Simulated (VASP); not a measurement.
# ZnBr2 (Fm-3m) in VASP: further runs

Runs on ZnBr2. Level: PBEsol. Tasks: single point.

All numbers are computed with VASP 6.6.1; they aren't measurements. Logs are shortened: lines on timing, memory, paths and dates and some standing lists are left out, and cuts for length are marked.

## 1. The crystal as given

Symmetry: Fm-3m, No. 225, cubic system. Conventional cell: a = 6.692 Å, b = 6.692 Å, c = 6.692 Å, α = 90.00°, β = 90.00°, γ = 90.00°. Zn (site symmetry m-3m) is surrounded by 8 Br at 2.90 Å. Around Br (site symmetry -43m) lie 4 Zn at 2.90 Å.

The cell was built by a generator and needn't be a form met in nature.

## 2. Single point, PBEsol

INCAR

```
PREC     = Accurate       # precision mode
ENCUT    = 520            # plane-wave cutoff, eV
EDIFF    = 1E-7           # SCF threshold, eV
ISMEAR   = -1             # smearing method
SIGMA    = 0.02           # smearing width, eV
LREAL    = False          # projectors in reciprocal space
LASPH    = True           # aspherical terms in the spheres
NELM     = 100            # most SCF steps
ALGO     = Normal         # electronic algorithm
ISIF     = 2              # what is computed and relaxed
LWAVE    = False          # write WAVECAR
LCHARG   = True           # write CHGCAR
GGA      = PS             # functional
LELF     = True           # ELF
LVHAR    = True         
NBANDS   = 20             # bands
```

KPOINTS

```
regular mesh
0
Gamma
  3 3 3
```

POSCAR

```
ZnBr2
1.0
    0.0000000000      3.3459756228      3.3459756228
    3.3459756228      0.0000000000      3.3459756228
    3.3459756228      3.3459756228      0.0000000000
Zn Br
1 2
Direct
    0.0000000000      0.0000000000      0.0000000000
    0.2500000000      0.2500000000      0.2500000000
    0.7500000000      0.7500000000      0.7500000000
```

Potentials or basis: VASP PAW PBE potentials, release 64 (Zn, Br).

Launch:

```console
cat potpaw_PBE.64/Zn/POTCAR potpaw_PBE.64/Br/POTCAR > POTCAR
mpirun -np 1 vasp_std > vasp.out
```

OUTCAR:

```text
PREC = Accurate
   ENCUT = 520
   EDIFF = 1E-7
   ISMEAR = -1
   LREAL = False
   LASPH = True
   NELM = 100
   ISIF = 2
   GGA = PS

 ion  position               nearest neighbor table
   1  0.000  0.000  0.000-   3 2.90   3 2.90   3 2.90   2 2.90   3 2.90   2 2.90   2 2.90   2 2.90

   2  0.250  0.250  0.250-   1 2.90   1 2.90   1 2.90   1 2.90
   3  0.750  0.750  0.750-   1 2.90   1 2.90   1 2.90   1 2.90

  LATTYP: Found a face centered cubic cell.
 ALAT       =     6.6919512456

  Lattice vectors:

 A1 = (   0.0000000000,   3.3459756228,   3.3459756228)
 A2 = (   3.3459756228,   0.0000000000,   3.3459756228)
 A3 = (   3.3459756228,   3.3459756228,   0.0000000000)

Analysis of symmetry for initial positions (statically):
=====================================================================
 Subroutine PRICEL returns:
 Original cell was already a primitive cell.

 Routine SETGRP: Setting up the symmetry group for a
 face centered cubic supercell.

 Subroutine GETGRP returns: Found 48 space group operations
 (whereof 48 operations were pure point group operations)
 out of a pool of 48 trial point group operations.

The static configuration has the point symmetry O_h .

Analysis of symmetry for dynamics (positions and initial velocities):
=====================================================================
 Subroutine PRICEL returns:
 Original cell was already a primitive cell.

 Routine SETGRP: Setting up the symmetry group for a
 face centered cubic supercell.

 Subroutine GETGRP returns: Found 48 space group operations
 (whereof 48 operations were pure point group operations)
 out of a pool of 48 trial point group operations.

The dynamic configuration has the point symmetry O_h .

 Subroutine INISYM returns: Found 48 space group operations
 (whereof 48 operations are pure point group operations),
 and found     1 'primitive' translations

----------------------------------------------------------------------------------------

                                     Primitive cell

  volume of cell :      74.9201

  direct lattice vectors                    reciprocal lattice vectors
     0.000000000  3.345975623  3.345975623    -0.149433246  0.149433246  0.149433246
     3.345975623  0.000000000  3.345975623     0.149433246 -0.149433246  0.149433246
     3.345975623  3.345975623  0.000000000     0.149433246  0.149433246 -0.149433246

  length of vectors
     4.731924105  4.731924105  4.731924105     0.258825975  0.258825975  0.258825975

  position of ions in fractional coordinates (direct lattice)
     0.000000000  0.000000000  0.000000000
     0.250000000  0.250000000  0.250000000
     0.750000000  0.750000000  0.750000000

  ion indices of the primitive-cell ions
   primitive index   ion index
                 1           1
                 2           2
                 3           3

----------------------------------------------------------------------------------------

 KPOINTS: regular mesh

Automatic generation of k-mesh.
 Grid dimensions read from file:
 generate k-points for:    3    3    3

 Generating k-lattice:

  Cartesian coordinates                     Fractional coordinates (reciprocal lattice)
    -0.049811082  0.049811082  0.049811082     0.333333333  0.000000000  0.000000000
     0.049811082 -0.049811082  0.049811082     0.000000000  0.333333333  0.000000000
     0.049811082  0.049811082 -0.049811082     0.000000000  0.000000000  0.333333333

  Length of vectors
     0.086275325  0.086275325  0.086275325

  Shift w.r.t. Gamma in fractional coordinates (k-lattice)
     0.000000000  0.000000000  0.000000000

 Subroutine IBZKPT returns following result:
 ===========================================

 Found      4 irreducible k-points:

 Following reciprocal coordinates:
            Coordinates               Weight
  0.000000  0.000000  0.000000      1.000000
  0.333333  0.000000  0.000000      8.000000
  0.333333  0.333333  0.000000      6.000000
 -0.333333  0.333333  0.000000     12.000000
   k-points           NKPTS =      4   k-points in BZ     NKDIM =      4   number of bands    NBANDS=     20
   number of dos      NEDOS =    301   number of ions     NIONS =      3
   total plane-waves  NPLWV =  46656
   dimension x,y,z NGX =    36 NGY =   36 NGZ =   36
   dimension x,y,z NGXF=    72 NGYF=   72 NGZF=   72
   ions per type =               1   2
   NGX,Y,Z   is equivalent  to a cutoff of  12.65, 12.65, 12.65 a.u.
   NGXF,Y,Z  is equivalent  to a cutoff of  25.30, 25.30, 25.30 a.u.
 SYSTEM =  unknown system
   PREC   = accura    normal or accurate (medium, high low for compatibility)
   ISTART =      0    job   : 0-new  1-cont  2-samecut
   ICHARG =      2    charge: 1-file 2-atom 10-const
   ISPIN  =      1    spin polarized calculation?
   LNONCOLLINEAR =      F non collinear calculations
   LSORBIT =      F    spin-orbit coupling
   LASPH  =      T    aspherical Exc in radial PAW
   ENCUT  =  520.0 eV  38.22 Ry    6.18 a.u.   8.80  8.80  8.80*2*pi/ulx,y,z
   NELM   =    100;   NELMIN=  2; NELMDL= -5     # of ELM steps
   EDIFF  = 0.1E-06   stopping-criterion for ELM
   LREAL  =      F    real-space projection
   EDIFFG = 0.1E-05   stopping-criterion for IOM
   NSW    =      0    number of steps for IOM
   IBRION =     -1    ionic relax: 0-MD 1-quasi-New 2-CG
   NFREE  =      0    steps in history (QN), initial steepest desc. (CG)
   ISIF   =      2    stress and relaxation
   ISYM   =      2    0-nonsym 1-usesym 2-fastsym
   POTIM  = 0.5000    time-step for ionic-motion
   TEBEG  =    0.0;   TEEND  =   0.0 temperature during run
   PSTRESS=    0.0 pullay stress
   NELECT =      26.0000    total number of electrons
   NUPDOWN=      -1.0000    fix difference up-down
   EMIN   =  10.00;   EMAX   =-10.00  energy-range for DOS
   EFERMI =   0.00;   METHOD = LEGACY
   ISMEAR =    -1;   SIGMA  =   0.02  broadening in eV -4-tet -1-fermi 0-gaus
   EFERMI_NEDOS =   21; number of points for ismear=-14 and -15
   IALGO  =     38    algorithm
   IMIX   =      4    mixing-type and parameters
     AMIX     =   0.40;   BMIX     =  1.00
     AMIX_MAG =   1.60;   BMIX_MAG =  1.00
  volume/ion in A,a.u.               =      24.97       168.53
  Fermi-wavevector in a.u.,A,eV,Ry     =   1.150447  2.174029 18.007687  1.323528
  Thomas-Fermi vector in A             =   2.287111
   LORBIT       =      0    0 simple, 1 ext, 2 COOP (PROOUT), +10 PAW based schemes
   GGA     = PS    functional components
   LHFCALC =     F    Hartree Fock is set to
   AEXX    =    0.0000 exact exchange contribution
   IVDW    =     0    specifies the selected vdW correction
   LEPSILON=     F    determine dielectric tensor
   LRPA    =     F    only Hartree local field effects (RPA)
 non-spin polarized calculation
  energy-cutoff  :      520.00
  volume of cell :       74.92
 maximum number of plane-waves:      2016
   NGX = 17   NGY = 17   NGZ = 17

 number of electron      25.9999986 magnetization

 Free energy of the ion-electron system (eV)
  ---------------------------------------------------
  ext. energy  EPLUGINS =         0.00000000
  ---------------------------------------------------
  free energy    TOTEN  =        -6.14617363 eV

  energy without entropy =       -6.14107430  energy(sigma->0) =       -6.14362397

 E-fermi :   1.3006     XC(G=0):  -9.3075

 val. band max:        1.2526538161   @ k =  -0.3333   0.3333   0.0000
 cond. band min:       2.4915880629   @ k =   0.3333   0.3333   0.0000
 fundamental gap:      1.2389342468
 Fermi energy:         1.3006117451

 k-point     1 :       0.0000    0.0000    0.0000
  band No.  band energies     occupation
      1     -13.7326      2.00000
      2     -11.9512      2.00000
      3      -5.2433      2.00000
      4      -5.2433      2.00000
      5      -5.2433      2.00000
      6      -5.0369      2.00000
[... 12 lines left out ...]
     19       8.9813      0.00000
     20       9.4136      0.00000

 k-point     2 :       0.3333    0.0000    0.0000
  band No.  band energies     occupation
      1     -13.2913      2.00000
      2     -12.4062      2.00000
      3      -5.1886      2.00000
      4      -5.1886      2.00000
      5      -5.0376      2.00000
      6      -5.0369      2.00000
[... 12 lines left out ...]
     19      10.7356      0.00000
     20      10.9136      0.00000

 k-point     3 :       0.3333    0.3333    0.0000
  band No.  band energies     occupation
      1     -13.2418      2.00000
      2     -12.3755      2.00000
      3      -5.1398      2.00000
      4      -5.1398      2.00000
      5      -5.0996      2.00000
      6      -5.0249      2.00000
[... 12 lines left out ...]
     19      10.1361      0.00000
     20      12.7842      0.00000

 k-point     4 :      -0.3333    0.3333    0.0000
  band No.  band energies     occupation
      1     -12.8139      2.00000
      2     -12.7988      2.00000
      3      -5.1214      2.00000
      4      -5.1208      2.00000
      5      -5.0429      2.00000
      6      -5.0417      2.00000
[... 12 lines left out ...]
     19      12.4611      0.00000
     20      12.4746      0.00000

------------------------ aborting loop because EDIFF is reached ----------------------------------------

  FORCE on cell =-STRESS in cart. coord.  units (eV):
  Direction    XX          YY          ZZ          XY          YZ          ZX
  --------------------------------------------------------------------------------------
  -------------------------------------------------------------------------------------
  Total       -0.4957761     -0.4957761     -0.4957761      0.0000000      0.0000000     -0.0000000
  in kB      -10.6022460    -10.6022460    -10.6022460      0.0000000      0.0000000     -0.0000000
  external PRESSURE =     -10.6022460 kB  Pullay stress =       0.0000000 kB

 VOLUME and BASIS-vectors are now :
 -----------------------------------------------------------------------------
  energy-cutoff  :      520.00
  volume of cell :       74.92
      direct lattice vectors                 reciprocal lattice vectors
     0.000000000  3.345975623  3.345975623    -0.149433246  0.149433246  0.149433246
     3.345975623  0.000000000  3.345975623     0.149433246 -0.149433246  0.149433246
     3.345975623  3.345975623  0.000000000     0.149433246  0.149433246 -0.149433246

 POSITION                                       TOTAL-FORCE (eV/Angst)
 -----------------------------------------------------------------------------------
      0.00000      0.00000      0.00000        -0.000000     -0.000000     -0.000000
      1.67299      1.67299      1.67299         0.000000      0.000000     -0.000000
      5.01896      5.01896      5.01896        -0.000000     -0.000000      0.000000
 -----------------------------------------------------------------------------------
    total drift:                               -0.000000      0.000000      0.000000

  FREE ENERGIE OF THE ION-ELECTRON SYSTEM (eV)
  ---------------------------------------------------
  free  energy   TOTEN  =        -6.1461736302 eV

  energy  without entropy=       -6.1410743033  energy(sigma->0) =       -6.14362397
```

Run time: 14 s. Hardware: 1 thread of Intel Xeon 8259CL, shared host; peak memory 0.19 GiB.

What came out:

| Item | Value |
| --- | --- |
| Free energy | -6.1462 eV |
| Pressure | -1.1 GPa |
| Band gap on the k mesh | none (metal or under the smearing width) |

Caveat: the k mesh is coarse (spacing up to 0.54 Å⁻¹), so the values aren't converged; the PAW data sets were made with another functional, which shifts forces and pressure a little.

## 3. Single point, PBEsol

INCAR

```
  PREC = Accurate
  ENCUT = 520
  EDIFF = 1E-7
  ISMEAR = -1
  SIGMA = 0.02
  LREAL = F
  LASPH = T
  NELM = 80
  ALGO = Normal
  ISIF = 2
  LWAVE = F
  LCHARG = F
  GGA = PS
  NBANDS = 20
```

KPOINTS

```
regular mesh
0
Gamma
  4 4 4
```

POSCAR is that of step 2.

Potentials or basis: VASP PAW PBE potentials, release 64 (Zn, Br).

Launch:

```console
cat potpaw_PBE.64/Zn/POTCAR potpaw_PBE.64/Br/POTCAR > POTCAR
mpirun -np 1 vasp_std > vasp.out
```

Wall time 18 s (1 thread of Intel Xeon 8259CL, shared host); peak memory 0.2 GiB.

The run converged. Its results:

* Free energy: -6.1806 eV
* Pressure: -1.3 GPa
* Band gap on the k mesh: none (metal or under the smearing width)

Levels at points of the mesh, in eV from the Fermi level:
```csv
k point,band 10,band 11,band 12,band 13,band 14,band 15,band 16,band 17
"(0.00, 0.00, 0.00)",-2.78,-1.18,-1.18,-1.18,-0.47,3.99,3.99,3.99
"(0.50, 0.00, 0.00)",-2.73,-2.73,-2.10,-2.10,2.38,6.26,6.26,6.91
"(0.50, 0.50, 0.00)",-4.16,-0.35,-0.35,-0.01,0.91,4.78,7.64,7.87
```

Caveat: the k mesh is coarse (spacing up to 0.41 Å⁻¹), so the values aren't converged; the PAW data sets were made with another functional, which shifts forces and pressure a little.
